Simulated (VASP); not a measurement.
Output of a VASP run:

### OSZICAR
```
       N       E                     dE             d eps       ncg     rms          rms(c)
DAV:   1     0.604322251594E+01    0.60432E+01   -0.42752E+03   464   0.934E+02
DAV:   2    -0.171910768625E+02   -0.23234E+02   -0.22358E+02   672   0.128E+02
DAV:   3    -0.176527399999E+02   -0.46166E+00   -0.45185E+00   632   0.185E+01
DAV:   4    -0.176542126699E+02   -0.14727E-02   -0.14727E-02   696   0.105E+00
DAV:   5    -0.176542144451E+02   -0.17752E-05   -0.17752E-05   616   0.213E-02    0.531E+00
DAV:   6    -0.166598244959E+02    0.99439E+00   -0.40474E+00   512   0.112E+01    0.219E+00
DAV:   7    -0.166179403602E+02    0.41884E-01   -0.15517E-01   624   0.310E+00    0.128E+00
DAV:   8    -0.166144092043E+02    0.35312E-02   -0.84663E-03   464   0.146E+00    0.167E-01
DAV:   9    -0.166144557618E+02   -0.46557E-04   -0.43277E-05   768   0.645E-02    0.140E-01
DAV:  10    -0.166145571667E+02   -0.10140E-03   -0.28499E-04   520   0.131E-01    0.220E-02
DAV:  11    -0.166145469295E+02    0.10237E-04   -0.68284E-05   520   0.480E-02    0.441E-03
DAV:  12    -0.166145471105E+02   -0.18102E-06   -0.15170E-06   512   0.135E-02
   1 F= -.16614547E+02 E0= -.16614547E+02  d E =-.166145E+02
```

File OUTCAR:
```
------------------------ aborting loop because EDIFF is reached ----------------------------------------
  FORCE on cell =-STRESS in cart. coord.  units (eV):
  Direction    XX          YY          ZZ          XY          YZ          ZX
  --------------------------------------------------------------------------------------
  Total       -0.0385197     -0.0385197     -0.0385197      0.0000000     -0.0000000      0.0000000
  in kB       -2.9841643     -2.9841643     -2.9841643      0.0000000     -0.0000000      0.0000000
  external PRESSURE =      -2.9841643 kB  Pullay stress =       0.0000000 kB
  volume of cell :       20.68
      direct lattice vectors                 reciprocal lattice vectors
     0.000000000  2.178613478  2.178613478    -0.229503767  0.229503767  0.229503767
     2.178613478  0.000000000  2.178613478     0.229503767 -0.229503767  0.229503767
     2.178613478  2.178613478  0.000000000     0.229503767  0.229503767 -0.229503767
  FREE ENERGIE OF THE ION-ELECTRON SYSTEM (eV)
  ---------------------------------------------------
  free  energy   TOTEN  =       -16.6145471105 eV

  energy  without entropy=      -16.6145471105  energy(sigma->0) =      -16.61454711

 reached required accuracy - stopping structural energy minimisation
```
(Selected blocks of OUTCAR.)

File POSCAR:
```
Be2C
1
   -0.0000000000     2.1786134785     2.1786134785
    2.1786134785    -0.0000000000     2.1786134785
    2.1786134785     2.1786134785     0.0000000000
Be C
2 1
Direct
  0.2500000000   0.2500000000   0.2500000000
  0.7500000000   0.7500000000   0.7500000000
  0.0000000000   0.0000000000   0.0000000000
```

### Question
Write an INCAR and KPOINTS that could have produced this output.

### Answer
This is not unique; one that fits is the input of the run itself, revPBE GGA, plane waves, VASP's PBE PAW potentials (set 64).

File KPOINTS:
```
Automatic mesh
0
Gamma
8 8 8
0 0 0
```

**INCAR**
```
SYSTEM = Be2C
PREC = Accurate
ENCUT = 520
EDIFF = 1E-6
NELM = 100
ALGO = Normal
LREAL = .FALSE.
LASPH = .TRUE.
ISMEAR = 0
SIGMA = 0.05
GGA = RE
LWAVE = .FALSE.
LCHARG = .FALSE.
IBRION = 2
ISIF = 3
NSW = 60
EDIFFG = -0.02
```

POTCAR, in this order: Be C (PBE.64 set). Program: vasp_std.

The compound is Be2C in the antifluorite structure. It was relaxed first. The start is the result of an earlier pass.
